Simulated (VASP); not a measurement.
Calculation: optB86b-vdW, VASP's PBE PAW potentials (set 64) (plane waves; VASP).

Input for VASP

POSCAR:
```
Na2S
4.6122080
  0.0000000000   0.7071067221   0.7071067221
  0.7071067221   0.0000000000   0.7071067221
  0.7071067221   0.7071067221   0.0000000000
Na S
2 1
Direct
  0.2500000000   0.2500000000   0.2500000000
  0.7500000000   0.7500000000   0.7500000000
  0.0000000000   0.0000000000   0.0000000000
```

INCAR:
```
# general
SYSTEM  =Na2S
PREC    =Accurate
ENCUT   =520
LREAL   =.FALSE.
LASPH   =.TRUE.

# electronic loop
EDIFF   =1E-7
NELM    =100
ALGO    =Normal

# smearing
ISMEAR  =-5

# functional
GGA     =MK
LUSE_VDW=.TRUE.
AGGAC   =0.0
PARAM1  =0.1234
PARAM2  =1.0

# ions
ISIF    =2

# output
LWAVE   =.FALSE.
LCHARG  =.TRUE.
LORBIT  =11
NEDOS   =601

# other
LEFG    =.TRUE.
```

**KPOINTS**
```
K-points
0
gamma
7 7 7
0 0 0
```

POTCAR, in this order: Na_pv S (PBE.64 set). Program: vasp_std.

The resulting files:

OSZICAR:
```
       N       E                     dE             d eps       ncg     rms          rms(c)
DAV:   1     0.146647144478E+03    0.14665E+03   -0.10569E+04   560   0.144E+03
DAV:   2     0.718861247989E+01   -0.13946E+03   -0.13767E+03   602   0.351E+02
DAV:   3    -0.489382831220E+01   -0.12082E+02   -0.12030E+02   716   0.100E+02
DAV:   4    -0.511080057094E+01   -0.21697E+00   -0.21686E+00   644   0.148E+01
DAV:   5    -0.511589199259E+01   -0.50914E-02   -0.50910E-02   752   0.223E+00    0.364E+00
DAV:   6    -0.431884882133E+01    0.79704E+00   -0.18085E+00   626   0.698E+00    0.296E+00
DAV:   7    -0.427037182090E+01    0.48477E-01   -0.23044E-01   630   0.251E+00    0.198E+00
DAV:   8    -0.427819331674E+01   -0.78215E-02   -0.19445E-02   560   0.137E+00    0.624E-01
DAV:   9    -0.427805904968E+01    0.13427E-03   -0.32911E-04   764   0.164E-01    0.516E-01
DAV:  10    -0.427953156791E+01   -0.14725E-02   -0.58340E-03   560   0.490E-01    0.281E-01
DAV:  11    -0.427940498767E+01    0.12658E-03   -0.19332E-04   686   0.122E-01    0.175E-01
DAV:  12    -0.427937813663E+01    0.26851E-04   -0.11236E-04   620   0.867E-02    0.168E-02
DAV:  13    -0.427937737663E+01    0.76001E-06   -0.45825E-05   614   0.529E-02    0.210E-02
DAV:  14    -0.427937728676E+01    0.89870E-07   -0.14399E-06   602   0.109E-02    0.890E-03
DAV:  15    -0.427937724509E+01    0.41665E-07   -0.12946E-06   590   0.663E-03    0.439E-03
DAV:  16    -0.427937723864E+01    0.64481E-08   -0.41413E-08   436   0.139E-03
   1 F= -.42793772E+01 E0= -.42793772E+01  d E =0.000000E+00
```

**OUTCAR**
```
------------------------ aborting loop because EDIFF is reached ----------------------------------------
  FORCE on cell =-STRESS in cart. coord.  units (eV):
  Direction    XX          YY          ZZ          XY          YZ          ZX
  --------------------------------------------------------------------------------------
  Total       -0.0215705     -0.0215705     -0.0215705     -0.0000000     -0.0000000      0.0000000
  in kB       -0.4981481     -0.4981481     -0.4981481     -0.0000000     -0.0000000      0.0000000
  external PRESSURE =      -0.4981481 kB  Pullay stress =       0.0000000 kB
  volume of cell :       69.38
      direct lattice vectors                 reciprocal lattice vectors
     0.000000000  3.261323281  3.261323281    -0.153312002  0.153312002  0.153312002
     3.261323281  0.000000000  3.261323281     0.153312002 -0.153312002  0.153312002
     3.261323281  3.261323281  0.000000000     0.153312002  0.153312002 -0.153312002
 POSITION                                       TOTAL-FORCE (eV/Angst)
 -----------------------------------------------------------------------------------
      1.63066      1.63066      1.63066         0.000000      0.000000      0.000000
      4.89198      4.89198      4.89198         0.000000      0.000000     -0.000000
      0.00000      0.00000      0.00000        -0.000000     -0.000000     -0.000000
 -----------------------------------------------------------------------------------
    total drift:                                0.000000      0.000000      0.000000
  FREE ENERGIE OF THE ION-ELECTRON SYSTEM (eV)
  ---------------------------------------------------
  free  energy   TOTEN  =        -4.2793772386 eV

  energy  without entropy=       -4.2793772386  energy(sigma->0) =       -4.27937724

 total charge

# of ion       s       p       d       tot
------------------------------------------
    1        0.067   5.990   0.000   6.057
    2        0.067   5.990   0.000   6.057
    3        1.313   2.430   0.000   3.743
--------------------------------------------------
tot          1.446  14.411   0.000  15.857

 Electric field gradients after diagonalization (V/A^2)
 (convention: |V_zz| > |V_xx| > |V_yy|)
----------------------------------------------------------------------
 ion       V_xx      V_yy      V_zz     asymmetry (V_yy - V_xx)/ V_zz
----------------------------------------------------------------------
   1      -0.003    -0.003     0.006       0.000
   2      -0.003    -0.003     0.006       0.000
   3       0.000     0.000    -0.000       0.000
```
(Selected blocks of OUTCAR.)

The compound is Na2S in the antifluorite structure. It was relaxed first.
